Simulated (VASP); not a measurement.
# Cd2TeO (P6_3mc) in VASP: further runs

The runs below take Cd2TeO through relaxation of cell and atoms, with PBE.

All numbers are computed with VASP 6.6.1; they aren't measurements. Logs are shortened: lines on timing, memory, paths and dates and some standing lists are left out, and cuts for length are marked.

**1. The structure**

It takes space group P6_3mc (No. 186, hexagonal). The conventional cell has a = 4.200 Å, b = 4.200 Å, c = 11.400 Å, α = 90.00°, β = 90.00°, γ = 120.00°. Cd (site symmetry 3m) is surrounded by 1 O at 2.17 Å. Cd (site symmetry 3m) has 3 O at 2.52 Å and 1 Cd at 2.85 Å as nearest neighbours. Te (site symmetry 3m) has 3 Cd at 2.61 Å as nearest neighbours. O (site symmetry 3m) has 1 Cd at 2.17 Å as nearest neighbours.

The cell was built by a generator and needn't be a form met in nature.

**2. Relaxation of cell and atoms, PBE**

INCAR reads:

```
PREC = Normal
ENCUT = 520
EDIFF = 1E-4
ISMEAR = 0
SIGMA = 0.15
LREAL = F
LASPH = T
NELM = 60
ALGO = Fast
ISIF = 3
LWAVE = F
LCHARG = F
GGA = PE
IBRION = 2
NSW = 24
EDIFFG = -0.08
```

KPOINTS reads:

```
Automatic mesh
0
Gamma
  4 4 2
```

POSCAR reads:

```
Cd2TeO
1.0
    4.2000000000      0.0000000000      0.0000000000
   -2.1000000000      3.6373067000      0.0000000000
    0.0000000000      0.0000000000     11.4000000000
Cd Te O
4 2 2
Direct
    0.3333333300      0.6666666700      0.7500000000
    0.6666666700      0.3333333300      0.5000000000
    0.6666666700      0.3333333300      0.2500000000
    0.3333333300      0.6666666700      0.0000000000
    0.0000000000      0.0000000000      0.8350000000
    0.0000000000      0.0000000000      0.3350000000
    0.3333333300      0.6666666700      0.5600000000
    0.6666666700      0.3333333300      0.0600000000
```

Potentials or basis: VASP PAW PBE potentials, release 64 (Cd, Te, O).

Command:

```sh
$ cat potpaw_PBE.64/Cd/POTCAR potpaw_PBE.64/Te/POTCAR potpaw_PBE.64/O/POTCAR > POTCAR
$ mpirun -np 1 vasp_std > vasp.out
```

OUTCAR:

```text
PREC = Normal
   ENCUT = 520
   EDIFF = 1E-4
   ISMEAR = 0
   LREAL = F
   LASPH = T
   NELM = 60
   ISIF = 3
   GGA = PE
   IBRION = 2
   NSW = 24
   EDIFFG = -0.08

 ion  position               nearest neighbor table
   1  0.333  0.667  0.750-   7 2.17   5 2.61   5 2.61   5 2.61   4 2.85   2 3.74   2 3.74   2 3.74

   2  0.667  0.333  0.500-   7 2.52   7 2.52   7 2.52   3 2.85   6 3.07   6 3.07   6 3.07   1 3.74
                             1 3.74   1 3.74
   3  0.667  0.333  0.250-   8 2.17   6 2.61   6 2.61   6 2.61   2 2.85   4 3.74   4 3.74   4 3.74

   4  0.333  0.667  0.000-   8 2.52   8 2.52   8 2.52   1 2.85   5 3.07   5 3.07   5 3.07   3 3.74
                             3 3.74   3 3.74
   5  0.000  0.000  0.835-   1 2.61   1 2.61   1 2.61   4 3.07   4 3.07   4 3.07
   6  0.000  0.000  0.335-   3 2.61   3 2.61   3 2.61   2 3.07   2 3.07   2 3.07
   7  0.333  0.667  0.560-   1 2.17   2 2.52   2 2.52   2 2.52
   8  0.667  0.333  0.060-   3 2.17   4 2.52   4 2.52   4 2.52

  LATTYP: Found a hexagonal cell.
 ALAT       =     4.2000000000
 C/A-ratio  =     2.7142857143

  Lattice vectors:

 A1 = (   4.2000000000,   0.0000000000,   0.0000000000)
 A2 = (  -2.1000000000,   3.6373067000,   0.0000000000)
 A3 = (   0.0000000000,   0.0000000000,  11.4000000000)

Analysis of symmetry for initial positions (statically):
=====================================================================
 Subroutine PRICEL returns:
 Original cell was already a primitive cell.

 Routine SETGRP: Setting up the symmetry group for a
 hexagonal supercell.

 Subroutine GETGRP returns: Found 12 space group operations
 (whereof  6 operations were pure point group operations)
 out of a pool of 24 trial point group operations.

The static configuration has the point symmetry C_3v.
 The point group associated with its full space group is C_6v.

Analysis of symmetry for dynamics (positions and initial velocities):
=====================================================================
 Subroutine PRICEL returns:
 Original cell was already a primitive cell.

 Routine SETGRP: Setting up the symmetry group for a
 hexagonal supercell.

 Subroutine GETGRP returns: Found 12 space group operations
 (whereof  6 operations were pure point group operations)
 out of a pool of 24 trial point group operations.

The dynamic configuration has the point symmetry C_3v.
 The point group associated with its full space group is C_6v.

 Subroutine INISYM returns: Found 12 space group operations
 (whereof  6 operations are pure point group operations),
 and found     1 'primitive' translations

----------------------------------------------------------------------------------------

                                     Primitive cell

  volume of cell :     174.1542

  direct lattice vectors                    reciprocal lattice vectors
     4.200000000  0.000000000  0.000000000     0.238095238  0.137464350  0.000000000
    -2.100000000  3.637306700  0.000000000     0.000000000  0.274928699  0.000000000
     0.000000000  0.000000000 11.400000000     0.000000000  0.000000000  0.087719298

  length of vectors
     4.200000000  4.200000004 11.400000000     0.274928700  0.274928699  0.087719298

  position of ions in fractional coordinates (direct lattice)
     0.333333330  0.666666670  0.750000000
     0.666666670  0.333333330  0.500000000
     0.666666670  0.333333330  0.250000000
     0.333333330  0.666666670  0.000000000
     0.000000000  0.000000000  0.835000000
     0.000000000  0.000000000  0.335000000
     0.333333330  0.666666670  0.560000000
     0.666666670  0.333333330  0.060000000

  ion indices of the primitive-cell ions
   primitive index   ion index
                 1           1
                 2           2
                 3           3
                 4           4
                 5           5
                 6           6
                 7           7
                 8           8

----------------------------------------------------------------------------------------

 KPOINTS: Automatic mesh

Automatic generation of k-mesh.
 Grid dimensions read from file:
 generate k-points for:    4    4    2

 Generating k-lattice:

  Cartesian coordinates                     Fractional coordinates (reciprocal lattice)
     0.059523810  0.034366087  0.000000000     0.250000000  0.000000000  0.000000000
     0.000000000  0.068732175  0.000000000     0.000000000  0.250000000  0.000000000
     0.000000000  0.000000000  0.043859649     0.000000000  0.000000000  0.500000000

  Length of vectors
     0.068732175  0.068732175  0.043859649

  Shift w.r.t. Gamma in fractional coordinates (k-lattice)
     0.000000000  0.000000000  0.000000000

 Subroutine IBZKPT returns following result:
 ===========================================

 Found      8 irreducible k-points:

 Following reciprocal coordinates:
            Coordinates               Weight
  0.000000  0.000000  0.000000      1.000000
  0.250000  0.000000  0.000000      6.000000
  0.500000  0.000000  0.000000      3.000000
  0.250000  0.250000  0.000000      6.000000
  0.000000  0.000000  0.500000      1.000000
  0.250000  0.000000  0.500000      6.000000
  0.500000  0.000000  0.500000      3.000000
  0.250000  0.250000  0.500000      6.000000
   k-points           NKPTS =      8   k-points in BZ     NKDIM =      8   number of bands    NBANDS=     43
   number of dos      NEDOS =    301   number of ions     NIONS =      8
   total plane-waves  NPLWV =  36864
   dimension x,y,z NGX =    24 NGY =   24 NGZ =   64
   dimension x,y,z NGXF=    48 NGYF=   48 NGZF=  128
   ions per type =               4   2   2
   NGX,Y,Z   is equivalent  to a cutoff of   9.50,  9.50,  9.33 a.u.
   NGXF,Y,Z  is equivalent  to a cutoff of  19.00, 19.00, 18.67 a.u.
 SYSTEM =  unknown system
   PREC   = normal    normal or accurate (medium, high low for compatibility)
   ISTART =      0    job   : 0-new  1-cont  2-samecut
   ICHARG =      2    charge: 1-file 2-atom 10-const
   ISPIN  =      1    spin polarized calculation?
   LNONCOLLINEAR =      F non collinear calculations
   LSORBIT =      F    spin-orbit coupling
   LASPH  =      T    aspherical Exc in radial PAW
   ENCUT  =  520.0 eV  38.22 Ry    6.18 a.u.   7.81  7.81 21.20*2*pi/ulx,y,z
   NELM   =     60;   NELMIN=  2; NELMDL= -5     # of ELM steps
   EDIFF  = 0.1E-03   stopping-criterion for ELM
   LREAL  =      F    real-space projection
   EDIFFG = -.8E-01   stopping-criterion for IOM
   NSW    =     24    number of steps for IOM
   IBRION =      2    ionic relax: 0-MD 1-quasi-New 2-CG
   NFREE  =      1    steps in history (QN), initial steepest desc. (CG)
   ISIF   =      3    stress and relaxation
   ISYM   =      2    0-nonsym 1-usesym 2-fastsym
   POTIM  = 0.5000    time-step for ionic-motion
   TEBEG  =    0.0;   TEEND  =   0.0 temperature during run
   PSTRESS=    0.0 pullay stress
   NELECT =      72.0000    total number of electrons
   NUPDOWN=      -1.0000    fix difference up-down
   EMIN   =  10.00;   EMAX   =-10.00  energy-range for DOS
   EFERMI =   0.00;   METHOD = LEGACY
   ISMEAR =     0;   SIGMA  =   0.15  broadening in eV -4-tet -1-fermi 0-gaus
   EFERMI_NEDOS =   21; number of points for ismear=-14 and -15
   IALGO  =     68    algorithm
   IMIX   =      4    mixing-type and parameters
     AMIX     =   0.40;   BMIX     =  1.00
     AMIX_MAG =   1.60;   BMIX_MAG =  1.00
  volume/ion in A,a.u.               =      21.77       146.91
  Fermi-wavevector in a.u.,A,eV,Ry     =   1.219573  2.304658 20.236723  1.487357
  Thomas-Fermi vector in A             =   2.354820
   LORBIT       =      0    0 simple, 1 ext, 2 COOP (PROOUT), +10 PAW based schemes
   GGA     = PE    functional components
   LHFCALC =     F    Hartree Fock is set to
   AEXX    =    0.0000 exact exchange contribution
   IVDW    =     0    specifies the selected vdW correction
   LEPSILON=     F    determine dielectric tensor
   LRPA    =     F    only Hartree local field effects (RPA)
 conjugate gradient relaxation of ions
 non-spin polarized calculation
 RMM-DIIS sequential band-by-band and
 Gauss-broadening in eV      SIGMA  =   0.15
  energy-cutoff  :      520.00
  volume of cell :      174.15
 maximum number of plane-waves:      4729
   NGX = 15   NGY = 15   NGZ = 43

--------------------------------------- Ionic step        1  -------------------------------------------

 number of electron      72.0000064 magnetization

 Free energy of the ion-electron system (eV)
  ---------------------------------------------------
  ext. energy  EPLUGINS =         0.00000000
  ---------------------------------------------------
  free energy    TOTEN  =       -21.25564944 eV

  energy without entropy =      -21.24711529  energy(sigma->0) =      -21.25138237

------------------------ aborting loop because EDIFF is reached ----------------------------------------

  FORCE on cell =-STRESS in cart. coord.  units (eV):
  Direction    XX          YY          ZZ          XY          YZ          ZX
  --------------------------------------------------------------------------------------
  -------------------------------------------------------------------------------------
  Total        8.3096754      8.3096754     10.5069862     -0.0000000     -0.0000000      0.0000000
  in kB       76.4470231     76.4470233     96.6617556     -0.0000000     -0.0000000      0.0000000
  external PRESSURE =      83.1852673 kB  Pullay stress =       0.0000000 kB
[... 107 lines left out ...]
  FREE ENERGIE OF THE ION-ELECTRON SYSTEM (eV)
  ---------------------------------------------------
  free  energy   TOTEN  =       -22.2694482184 eV

  energy  without entropy=      -22.2581143984  energy(sigma->0) =      -22.26378131

[... ionic steps 4 to 9 ...]

--------------------------------------- Ionic step       10  -------------------------------------------

 number of electron      71.9999919 magnetization

------------------------ aborting loop because EDIFF is reached ----------------------------------------

  FORCE on cell =-STRESS in cart. coord.  units (eV):
  Direction    XX          YY          ZZ          XY          YZ          ZX
  --------------------------------------------------------------------------------------
  -------------------------------------------------------------------------------------
  Total       -0.1309986     -0.1309986     -0.2351236      0.0000000      0.0000000      0.0000000
  in kB       -1.1211682     -1.1211682     -2.0123349      0.0000000      0.0000000      0.0000000
  external PRESSURE =      -1.4182238 kB  Pullay stress =       0.0000000 kB
[... 69 lines left out ...]
  energy  without entropy=      -22.9315872616  energy(sigma->0) =      -22.94340597

--------------------------------------- Ionic step       12  -------------------------------------------

 number of electron      71.9999904 magnetization

 Free energy of the ion-electron system (eV)
  ---------------------------------------------------
  ext. energy  EPLUGINS =         0.00000000
  ---------------------------------------------------
  free energy    TOTEN  =       -22.95564370 eV

  energy without entropy =      -22.93169478  energy(sigma->0) =      -22.94366924

 E-fermi :   3.2666     XC(G=0):  -9.6593

 val. band max:        3.2424899243   @ k =   0.0000   0.0000   0.0000
 cond. band min:       3.4116166066   @ k =   0.5000   0.0000   0.0000
 fundamental gap:      0.1691266823
 Fermi energy:         3.2665611499

 k-point     1 :       0.0000    0.0000    0.0000
  band No.  band energies     occupation
      1     -14.5446      2.00000
      2     -14.5399      2.00000
      3      -8.5649      2.00000
      4      -8.5416      2.00000
      5      -5.6049      2.00000
      6      -5.6049      2.00000
[... 392 lines left out ...]
  FREE ENERGIE OF THE ION-ELECTRON SYSTEM (eV)
  ---------------------------------------------------
  free  energy   TOTEN  =       -22.9556436974 eV

  energy  without entropy=      -22.9316947786  energy(sigma->0) =      -22.94366924

 reached required accuracy - stopping structural energy minimisation
```

Wall time 1.9 min (1 thread of Intel Xeon 6975P-C (Granite Rapids), shared host); peak memory 0.22 GiB.

Results:

```yaml
Free_energy: -22.9556 eV
Relaxed_volume: 23.33 Å³/atom
Relaxed_cell: a = 4.062 Å, b = 4.062 Å, c = 13.065 Å, α = 90.00°, β = 90.00°, γ = 120.00°
Space_group_after_relaxing_to_0.05_Å: P6_3mc (No. 186)
Energy_gained_by_relaxing: 212.5 meV/atom
Ionic_steps: 12
Pressure_after_relaxing: 0.1 GPa
Largest_force_after_relaxing: 0.043 eV/Å
Band_gap_on_the_k_mesh: none (metal or under the smearing width)
```

Forces on the atoms (eV/Å):
```
Cd   0.000  0.000  0.032
Cd   0.000  0.000 -0.007
Cd   0.000  0.000  0.032
Cd   0.000  0.000 -0.007
Te   0.000  0.000  0.018
Te   0.000  0.000  0.018
O    0.000  0.000 -0.043
O    0.000  0.000 -0.043
```

The path:
```
step  energy change (eV)  largest force (eV/Å)  pressure (GPa)  volume (Å³)
   1              0.0000                2.5580            8.32       174.15
   2             -0.9911                0.8481           -3.40       204.21
   3             -1.0138                1.0334           -2.21       199.52
   4             -1.3369                0.4859           -1.51       194.74
   5             -1.5741                0.7639            1.00       185.71
   6             -1.6377                0.5843           -0.50       186.31
   7             -1.6673                0.2903           -0.14       186.17
   8             -1.6848                0.1827            0.16       185.49
   9             -1.6921                0.1480            0.59       184.65
  10             -1.6996                0.0822           -0.14       187.20
  11             -1.6996                0.0882           -0.09       186.99
  12             -1.7000                0.0434            0.10       186.67
```

Final structure:
```
Cd Te O
1.0
     4.06177    0.00000    0.00000
    -2.03088    3.51759    0.00000
     0.00000    0.00000   13.06501
Cd Te O
4 2 2
Cartesian
  0.0000 2.3451 9.4655
  2.0309 1.1725 6.7322
  2.0309 1.1725 2.9330
  0.0000 2.3451 0.1997
  0.0000 0.0000 11.0513
  0.0000 0.0000 4.5188
  0.0000 2.3451 7.3078
  2.0309 1.1725 0.7753
```

Caveat: the k mesh is coarse (spacing up to 0.43 Å⁻¹), so the values aren't converged; the relaxation stopped at a loose force limit of 0.08 eV/Å, so its end isn't a converged minimum. Spin-orbit coupling is left out, which matters for the levels of Te.

**3. Relaxation of cell and atoms, PBE**

This run uses another cell than the first one, of 26.48 Å³/atom, 1.216 times its volume.

INCAR is that of step 2.

KPOINTS is that of step 2.

POSCAR reads:

```
Cd2TeO
1.0
    4.6267729300      0.0000000000      0.0000000000
   -2.3133864600      4.0069028900      0.0000000000
    0.0000000000      0.0000000000     11.4246790100
Cd Te O
4 2 2
Direct
    0.3333333300      0.6666666700      0.9605100200
    0.6666666700      0.3333333300      0.4605100200
    0.3333333300      0.6666666700      0.5394899800
    0.6666666700      0.3333333300      0.0394899800
    0.0000000000      0.0000000000      0.0000000000
    0.0000000000      0.0000000000      0.5000000000
    0.3333333300      0.6666666700      0.2500000000
    0.6666666700      0.3333333300      0.7500000000
```

Potentials or basis: VASP PAW PBE potentials, release 64 (Cd, Te, O).

Command:

```sh
$ cat potpaw_PBE.64/Cd/POTCAR potpaw_PBE.64/Te/POTCAR potpaw_PBE.64/O/POTCAR > POTCAR
$ mpirun -np 1 vasp_std > vasp.out
```

Run time: 5 min. Hardware: 1 thread of Intel Xeon 6975P-C (Granite Rapids), shared host; peak memory 0.27 GiB.

The run converged. Its results:

| Item | Value |
| --- | --- |
| Free energy | -19.6774 eV |
| Relaxed volume | 21.90 Å³/atom |
| Relaxed cell | a = 5.405 Å, b = 5.405 Å, c = 6.922 Å, α = 90.00°, β = 90.00°, γ = 120.00° |
| Space group after relaxing (to 0.05 Å) | P6_3/mmc (No. 194) |
| Energy gained by relaxing | 967.8 meV/atom |
| Ionic steps | 18 |
| Pressure after relaxing | 0.1 GPa |
| Band gap on the k mesh | none (metal or under the smearing width) |

Forces in eV/Å, atoms in the order of the input:
```
Cd   0.000  0.000  0.002
Cd   0.000  0.000  0.002
Cd   0.000  0.000 -0.002
Cd   0.000  0.000 -0.002
Te   0.000  0.000  0.000
Te   0.000  0.000  0.000
O    0.000  0.000  0.000
O    0.000  0.000  0.000
```

Stress tensor (GPa, compression positive):
```
-0.06  0.00  0.00
 0.00 -0.06  0.00
 0.00  0.00  0.43
```

The path:
```
step  energy change (eV)  largest force (eV/Å)  pressure (GPa)  volume (Å³)
   1              0.0000                1.6695           10.56       211.80
   2             -2.3793                0.2100           -6.25       266.34
   3             -2.6566                0.1641           -3.10       248.85
   4             -3.4299                0.0304           -3.64       232.68
   5             -5.1852                0.3295           -3.40       201.09
   6             -3.4906                2.4091           36.47       137.91
   7             -5.7147                0.4458           -2.46       191.80
   8             -7.1811                0.1460            3.61       164.86
   9             -6.8603                1.1203           13.47       151.38
  10             -7.2514                0.3443            5.45       161.38
  11             -7.4526                0.5345            7.00       161.00
  12             -7.4774                0.4848            6.42       161.15
  13             -7.7092                0.0366            1.92       169.90
  14             -7.7314                0.2917           -0.33       175.19
  15             -7.7331                0.2413            0.07       174.13
  16             -7.7330                0.2282            0.11       173.86
  17             -7.7390                0.1491            0.14       174.33
  18             -7.7428                0.0024            0.10       175.16
```

Final structure:
```yaml
crystal:
  lattice:
    - [5.40542, 0.00000, 0.00000]
    - [-2.70271, 4.68123, 0.00000]
    - [0.00000, 0.00000, 6.92239]
  atoms:
    - { symbol: Cd, position: [0.33333, 0.66667, 0.94824] }
    - { symbol: Cd, position: [0.66667, 0.33333, 0.44824] }
    - { symbol: Cd, position: [0.33333, 0.66667, 0.55176] }
    - { symbol: Cd, position: [0.66667, 0.33333, 0.05176] }
    - { symbol: Te, position: [0.00000, 0.00000, 0.00000] }
    - { symbol: Te, position: [0.00000, 0.00000, 0.50000] }
    - { symbol: O, position: [0.33333, 0.66667, 0.25000] }
    - { symbol: O, position: [0.66667, 0.33333, 0.75000] }
```

Levels at points of the mesh, in eV from the Fermi level:
| k point | band 33 | band 34 | band 35 | band 36 | band 37 | band 38 | band 39 | band 40 |
| --- | --- | --- | --- | --- | --- | --- | --- | --- |
| (0.00, 0.00, 0.00) | -0.81 | -0.81 | -0.47 | -0.47 | 0.08 | 1.88 | 2.72 | 2.72 |
| (0.50, 0.00, 0.00) | -0.52 | -0.39 | -0.16 | 0.03 | 1.64 | 2.07 | 2.98 | 3.24 |
| (0.00, 0.00, 0.50) | -0.94 | -0.94 | -0.94 | -0.94 | -0.10 | -0.10 | 2.96 | 3.05 |
| (0.50, 0.00, 0.50) | -0.55 | -0.55 | -0.37 | -0.37 | 0.19 | 0.19 | 3.31 | 3.31 |

Caveat: the k mesh is coarse (spacing up to 0.39 Å⁻¹), so the values aren't converged; the volume moved by over 15 % at a fixed basis, so the end points are rough; the relaxation stopped at a loose force limit of 0.08 eV/Å, so its end isn't a converged minimum. Spin-orbit coupling is left out, which matters for the levels of Te.
